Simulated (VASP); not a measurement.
# A VASP study of GeMo (PBEsol + D3): structure first, properties next, part 3 of 4

Wanted: the relaxed cell of GeMo and its properties. The cell is invented: it takes the structure of COD entry 9007456, WC (space group 187 there), with all of its atoms replaced by other elements, volume scaled by an estimate. It may not be a known or stable phase.

VASP 6.6.1, plane waves and PAW; the level of theory is named at each step.

So far. Step 3 (Full relaxation (PBEsol + D3)): It ends with forces that vanish by symmetry and a pressure of 0.06 GPa. Step 4 (Density, ELF and potential (PBEsol + D3)): In this run the pressure is 0.06 GPa, small enough to go on. The relaxed cell has a = 3.143, c = 3.553 Å (conventional setting).

### Step 5. Band structure (PBEsol + D3)

Level of this step: PBEsol with D3; plane waves and PAW (Mo_sv, Ge_d); invented cell (VASP).

Levels along the symmetry lines show where the bands peak and cross; KPOINTS_OPT computes them in the converged potential.

INCAR

```
SYSTEM = GeMo
PREC = Accurate
ENCUT = 410
EDIFF = 1E-06
NELM = 100
ISMEAR = 0
SIGMA = 0.05
LREAL = .FALSE.
ALGO = Normal
GGA = PS
IVDW = 11
NBANDS = 26
LORBIT = 11
LWAVE = .FALSE.
LCHARG = .FALSE.
```

POSCAR

```
GeMo
1.0
    3.1433977205      0.0000000029      0.0000000000
   -1.5716983514      2.7222620177      0.0000000000
    0.0000000000      0.0000000000      3.5533804424
Mo Ge
1 1
Direct
    0.0000000000      0.0000000000      0.0000000000
    0.6666666700      0.3333333300      0.5000000000
```

KPOINTS

```
Automatic mesh
0
Gamma
10 10 8
0 0 0
```

KPOINTS_OPT

```
Line mode
16
Line-mode
Reciprocal
  0.00000000   0.00000000   0.00000000 GAMMA
  0.50000000   0.00000000   0.00000000 M

  0.50000000   0.00000000   0.00000000 M
  0.33333333   0.33333333   0.00000000 K

  0.33333333   0.33333333   0.00000000 K
  0.00000000   0.00000000   0.00000000 GAMMA

  0.00000000   0.00000000   0.00000000 GAMMA
  0.00000000   0.00000000   0.50000000 A

  0.00000000   0.00000000   0.50000000 A
  0.50000000   0.00000000   0.50000000 L

  0.50000000   0.00000000   0.50000000 L
  0.33333333   0.33333333   0.50000000 H

  0.33333333   0.33333333   0.50000000 H
  0.00000000   0.00000000   0.50000000 A

  0.50000000   0.00000000   0.50000000 L
  0.50000000   0.00000000   0.00000000 M

  0.33333333   0.33333333   0.00000000 K
  0.33333333   0.33333333   0.50000000 H
```

The projector-augmented-wave data sets are Mo_sv and Ge_d (PBE family, release 64).

Run with:

```console
$ mpirun -np 1 vasp_std
```

Log:

```text
[... set-up lines as in an earlier step ...]
 entering main loop
       N       E                     dE             d eps       ncg     rms          rms(c)
DAV:   1     0.185615049965E+03    0.18562E+03   -0.11641E+04  4830   0.230E+03
DAV:   2    -0.188730323415E+01   -0.18750E+03   -0.17639E+03  3770   0.480E+02
DAV:   3    -0.176742294112E+02   -0.15787E+02   -0.15614E+02  4082   0.894E+01
DAV:   4    -0.179375597914E+02   -0.26333E+00   -0.26319E+00  4178   0.119E+01
DAV:   5    -0.179399018676E+02   -0.23421E-02   -0.23420E-02  4196   0.126E+00    0.179E+01
DAV:   6    -0.170199776859E+02    0.91992E+00   -0.23739E+00  4100   0.105E+01    0.330E+00
DAV:   7    -0.169540435771E+02    0.65934E-01   -0.12371E-01  4908   0.443E+00    0.233E+00
DAV:   8    -0.169336552423E+02    0.20388E-01   -0.24472E-02  4948   0.156E+00    0.266E-01
DAV:   9    -0.169328058891E+02    0.84935E-03   -0.19373E-03  4428   0.573E-01    0.105E-01
DAV:  10    -0.169327974556E+02    0.84335E-05   -0.11781E-04  5032   0.127E-01    0.398E-02
DAV:  11    -0.169327954372E+02    0.20183E-05   -0.20994E-05  4750   0.707E-02    0.590E-03
DAV:  12    -0.169327955832E+02   -0.14598E-06   -0.71918E-07  2566   0.100E-02
   1 F= -.17590954E+02 E0= -.17590467E+02  d E =-.974272E-03
 Start KPOINTS_OPT (optional k-point list driver)
k-point batch [1-70\144]
       N       E                     dE             ncg
DAV:   1    -0.779452533254E+04   -0.48553E+05     4810
DAV:   2    -0.210114786607E+05   -0.13217E+05     3806
DAV:   3    -0.220761333955E+05   -0.10647E+04     3986
DAV:   4    -0.220935974222E+05   -0.17464E+02     4022
DAV:   5    -0.220937585923E+05   -0.16117E+00     4128
DAV:   6    -0.220937613648E+05   -0.27725E-02     4098
DAV:   7    -0.220937614294E+05   -0.64663E-04     4130
DAV:   8    -0.220937614310E+05   -0.15425E-05     2970
DAV:   9    -0.220937614312E+05   -0.22686E-06     2394
[...]
k-point batch [141-144\144]
       N       E                     dE             ncg
DAV:   1     0.674297804957E+05   -0.50388E+04      260
DAV:   2     0.666505816923E+05   -0.77920E+03      224
DAV:   3     0.665871760992E+05   -0.63406E+02      222
DAV:   4     0.665861520001E+05   -0.10241E+01      256
DAV:   5     0.665861425524E+05   -0.94477E-02      228
DAV:   6     0.665861423787E+05   -0.17370E-03      236
DAV:   7     0.665861423744E+05   -0.43050E-05      240
DAV:   8     0.665861423743E+05   -0.10637E-06      162
```

The job ended after 42 s (1 MPI rank of Intel Xeon 6975P-C (Granite Rapids), shared host; peak memory 0.19 GiB).

Parts of OUTCAR (step 5):

```text
   k-points           NKPTS =     70   k-points in BZ     NKDIM =     70   number of bands    NBANDS=     26

   NELECT =      28.0000    total number of electrons

 E-fermi :  10.4119

 k-point     1 :       0.0000    0.0000    0.0000
  band No.  band energies     occupation
    ...
      9     -13.5664      2.00000
     10      -1.6113      2.00000
     11       7.1038      2.00000
     12       8.9858      2.00000
     13       8.9858      2.00000
     14      10.7072      0.00000
     15      11.3100      0.00000
     16      11.3100      0.00000
     17      17.9953      0.00000
     18      17.9953      0.00000
    ...

 Edisp (eV)   -0.65816

  Total      -0.01387    -0.01387    -0.01293    -0.00000     0.00000     0.00000
  in kB      -0.73093    -0.73093    -0.68148    -0.00000     0.00000     0.00000
  external pressure =       -0.71 kB  Pullay stress =        0.00 kB

 POSITION                                       TOTAL-FORCE (eV/Angst)
 -----------------------------------------------------------------------------------
      0.00000      0.00000      0.00000        -0.000000      0.000000      0.000000
      1.57170      0.90742      1.77669         0.000000     -0.000000      0.000000
 -----------------------------------------------------------------------------------
    total drift:                               -0.000014      0.000000     -0.000000

  FREE ENERGIE OF THE ION-ELECTRON SYSTEM (eV)
  ---------------------------------------------------
  free  energy   TOTEN  =       -17.5909541156 eV

  energy  without entropy=      -17.5899798432  energy(sigma->0) =      -17.59046698

[... 8 parts as in an earlier step ...]

[... 8 further parts left out ...]
```

Spin-orbit coupling is off here; it would split degenerate levels.

Numbers from this step:

- bands: 26
- pressure: -0.07144 GPa

Electronic bands along the path, in eV, zero at the Fermi level; # counts the bands kept:

```
          point     #2     #3     #4     #5     #6    #7    #8    #9
              Γ  -3.31  -1.43  -1.43   0.30   0.90  0.90  7.58  7.58
0.53 of the way  -3.51  -2.38  -2.30  -0.08   0.57  3.26  4.73  4.99
              M  -5.70  -3.23  -2.74   0.33   1.92  2.99  3.74  6.33
0.47 of the way  -5.43  -3.08  -2.88  -0.31   1.38  2.02  3.42  7.50
              K  -4.88  -3.71  -2.85  -1.01   1.27  1.48  2.66  9.20
0.47 of the way  -3.75  -2.56  -2.19  -0.08   0.19  3.01  3.89  5.65
              Γ  -3.31  -1.43  -1.43   0.30   0.90  0.90  7.58  7.58
0.47 of the way  -4.42  -1.17  -1.17  -0.04   0.33  0.33  7.57  7.57
              A  -6.47  -0.71  -0.71  -0.36  -0.36  0.32  6.88  6.88
0.47 of the way  -5.26  -1.69  -1.47  -1.25   0.41  0.76  4.88  7.97
              L  -4.40  -3.87  -2.09  -0.19   1.38  2.40  4.77  6.34
0.47 of the way  -4.44  -4.06  -1.83  -0.72   1.34  3.50  4.63  6.09
              H  -5.14  -3.64  -1.63  -1.01   1.33  4.39  5.33  5.73
0.47 of the way  -4.59  -2.73  -1.72  -1.46   0.95  1.39  4.63  7.28
              A  -6.47  -0.71  -0.71  -0.36  -0.36  0.32  6.88  6.88
      jump to L  -4.40  -3.87  -2.09  -0.19   1.38  2.40  4.77  6.34
0.47 of the way  -5.55  -3.30  -1.38  -1.22   2.19  2.34  5.36  5.67
              M  -5.70  -3.23  -2.74   0.33   1.92  2.99  3.74  6.33
      jump to K  -4.88  -3.71  -2.85  -1.01   1.27  1.48  2.66  9.20
0.53 of the way  -4.60  -3.55  -3.37  -1.06   2.47  2.87  3.31  6.93
              H  -5.14  -3.64  -1.63  -1.01   1.33  4.39  5.33  5.73
```

Of the projections kept (Mo, Ge), the largest for each band there; the rest of the weight can lie on other orbitals:

```
point       #2       #3       #4       #5       #6       #7       #8       #9
    Γ  Mo 0.93  Mo 0.88  Mo 0.88  Ge 0.79  Mo 0.97  Mo 0.97  Ge 0.79  Ge 0.79
    M  Ge 0.61  Mo 0.72  Mo 0.91  Mo 0.94  Mo 0.71  Mo 0.59  Mo 0.90  Ge 0.65
    K  Mo 0.57  Ge 0.53  Mo 0.69  Mo 0.90  Mo 0.79  Mo 0.82  Mo 0.87  Mo 0.50
    Γ  Mo 0.93  Mo 0.88  Mo 0.88  Ge 0.79  Mo 0.97  Mo 0.97  Ge 0.79  Ge 0.79
    A  Mo 0.61  Mo 0.96  Mo 0.96  Mo 0.85  Mo 0.85  Mo 0.92  Ge 0.89  Ge 0.89
    L  Mo 0.72  Ge 0.77  Mo 0.73  Mo 0.67  Mo 0.96  Mo 0.99  Mo 0.73  Mo 0.86
```

There is no gap at this level.

### Step 6. Density of states (PBEsol + D3)

Here the states are counted by energy and projected on the atoms. The mesh is finer than in the run before.

Changes to INCAR since step 5:

```diff
@@ -5,3 +5,3 @@
 NELM = 100
-ISMEAR = 0
+ISMEAR = -5
 SIGMA = 0.05
@@ -15 +15,2 @@
 LCHARG = .FALSE.
+NEDOS = 2001
```

POSCAR is that of step 5.

KPOINTS

```
Automatic mesh
0
Gamma
14 14 11
0 0 0
```

Run with:

```console
$ mpirun -np 1 vasp_std
```

Log:

```text
[... set-up lines as in an earlier step ...]
 entering main loop
       N       E                     dE             d eps       ncg     rms          rms(c)
DAV:   1     0.183115158017E+03    0.18312E+03   -0.11586E+04  9884   0.230E+03
DAV:   2    -0.211088352968E+01   -0.18523E+03   -0.17516E+03  7732   0.465E+02
DAV:   3    -0.176860095912E+02   -0.15575E+02   -0.15384E+02  8330   0.891E+01
DAV:   4    -0.179350810164E+02   -0.24907E+00   -0.24886E+00  8564   0.116E+01
DAV:   5    -0.179373337264E+02   -0.22527E-02   -0.22521E-02  8594   0.124E+00    0.179E+01
DAV:   6    -0.170185904052E+02    0.91874E+00   -0.24405E+00  8384   0.105E+01    0.329E+00
DAV:   7    -0.169514177139E+02    0.67173E-01   -0.12680E-01 10202   0.446E+00    0.233E+00
DAV:   8    -0.169309737177E+02    0.20444E-01   -0.24283E-02 10218   0.158E+00    0.266E-01
DAV:   9    -0.169301428007E+02    0.83092E-03   -0.19230E-03  9090   0.574E-01    0.106E-01
DAV:  10    -0.169301378497E+02    0.49510E-05   -0.11460E-04 10274   0.124E-01    0.399E-02
DAV:  11    -0.169301358925E+02    0.19573E-05   -0.20775E-05  9580   0.702E-02    0.565E-03
DAV:  12    -0.169301343473E+02    0.15451E-05   -0.69650E-07  5130   0.949E-03    0.170E-03
DAV:  13    -0.169301345369E+02   -0.18959E-06   -0.13539E-07  4332   0.344E-03
   1 F= -.17588293E+02 E0= -.17588293E+02  d E =0.000000E+00
 -----------------------------------------------------------------------------
|                                                                             |
|           W    W    AA    RRRRR   N    N  II  N    N   GGGG   !!!           |
|           W    W   A  A   R    R  NN   N  II  NN   N  G    G  !!!           |
|           W    W  A    A  R    R  N N  N  II  N N  N  G       !!!           |
|           W WW W  AAAAAA  RRRRR   N  N N  II  N  N N  G  GGG   !            |
|           WW  WW  A    A  R   R   N   NN  II  N   NN  G    G                |
|           W    W  A    A  R    R  N    N  II  N    N   GGGG   !!!           |
|                                                                             |
|     Tetrahedron method does not include variations of the Fermi             |
|     occupations, so forces and stress will be inaccurate. We suggest        |
|     using a different smearing scheme ISMEAR = 1 or 2 for metals in         |
|     relaxations.                                                            |
|                                                                             |
 -----------------------------------------------------------------------------
```

The job ended after 50 s (1 MPI rank; peak memory 0.21 GiB).

From OUTCAR (step 6):

```text
   k-points           NKPTS =    144   k-points in BZ     NKDIM =    144   number of bands    NBANDS=     26

   NELECT =      28.0000    total number of electrons

 E-fermi :  10.3599

 k-point     1 :       0.0000    0.0000    0.0000
  band No.  band energies     occupation
    ...
     10      -1.6078      2.00000
     11       7.1017      2.00000
     12       8.9769      2.00000
     13       8.9769      2.00000
     14      10.7097      0.63528
     15      11.3088      0.00000
     16      11.3088      0.00000
     17      17.9985      0.00000
     18      17.9985      0.00000
     19      19.0200      0.00000
    ...

 Edisp (eV)   -0.65816

  Total      -0.06277    -0.06277     0.14584    -0.00000    -0.00000     0.00000
  in kB      -3.30719    -3.30719     7.68434    -0.00000    -0.00000     0.00000
  external pressure =        0.36 kB  Pullay stress =        0.00 kB

 POSITION                                       TOTAL-FORCE (eV/Angst)
 -----------------------------------------------------------------------------------
      0.00000      0.00000      0.00000         0.000000      0.000000      0.000000
      1.57170      0.90742      1.77669        -0.000000     -0.000000      0.000000
 -----------------------------------------------------------------------------------
    total drift:                               -0.000014      0.000000     -0.000000

  FREE ENERGIE OF THE ION-ELECTRON SYSTEM (eV)
  ---------------------------------------------------
  free  energy   TOTEN  =       -17.5882930693 eV

  energy  without entropy=      -17.5882930693  energy(sigma->0) =      -17.58829307

[... 6 parts as in an earlier step ...]

[... 10 further parts left out ...]
```

With tetrahedra the forces and stress of a metal are not exact derivatives of the energy.

This step gave:

```yaml
scf_cycles: 13
irreducible_k_points: 144
fermi_energy: 10.36 eV
pressure: 0.03567 GPa
dos_at_the_fermi_level: 0.6619 states/eV/cell
```

The density of states has structure finer than the step of the table below, so its rows give means over 1 eV, whole bins alone (the curve runs from -12.0 to 7.96 eV). Peaks (eV: height): total -3.2: 3.09, -1.7: 2.69, -1.1: 3.73, 4.7: 2.45; Mo d -3.2: 1.46, -1.7: 1.27, -1.1: 2.26, 1.4: 1.79; Ge p -4.5: 0.414, -3.2: 0.628, -1.7: 0.502, 7.4: 0.422; Ge s -8.3: 0.829, 4.7: 0.346.

States under -12.0 eV and over 8.0 eV are left out. Table of density of states by energy, zero at the Fermi level; means over each step; values in states/eV/cell:

```
energy (eV)   total     Mo d     Ge p     Ge s
        -11   0.204  0.00308  0.00338   0.0984
        -10   0.436   0.0156  0.00992    0.220
         -9   0.714   0.0745   0.0171    0.371
         -8   0.612   0.0925  0.00752    0.338
         -7       0        0        0        0
         -6  0.0771  0.00959   0.0185  0.00147
         -5   0.989    0.252    0.244   0.0239
         -4    1.03    0.354    0.232   0.0236
         -3    1.63    0.731    0.343   0.0203
         -2    1.78    0.933    0.265   0.0120
         -1    2.06     1.29    0.184  0.00592
          0   0.816    0.615   0.0536  0.00179
          1    1.19    0.908   0.0689  0.00861
          2    1.32    0.948   0.0999   0.0302
          3    1.19    0.716    0.147   0.0517
          4   0.826    0.408    0.140   0.0452
          5    1.20    0.512    0.206    0.124
          6    1.07    0.346    0.240   0.0276
          7   0.927    0.242    0.259   0.0126
```

The finer mesh and the other smearing move the Fermi level by -0.05 eV from the 10×10×8 run, one measure of the sampling error in the zero of the bands above. Of the states within 0.3 eV of the Fermi level, the largest shares in the PAW spheres are Mo d 77 % and Ge p 6 %. The rest lies in smaller channels or between the spheres.

(Part 3 of 4 ends here.)

[Lines on the potential files, build, host, timing and source positions are cut from VASP's logs without a mark.]

[Logs are printed without paths, hosts, clocks, repeated set-up lines and the standing remarks that a program may print on its own settings, such as how far it seeks lower states.]

[Hosts, paths, dates, database ids (printed as entryN), source tags and the programs' standing remarks are cut or masked in the printed files.]

[A measured line is paired with the nearest computed mode of its activity, which favours agreement.]

[In band tables of VASP the shares of atoms and orbitals are scaled to a sum of 1 inside the atoms' spheres.]
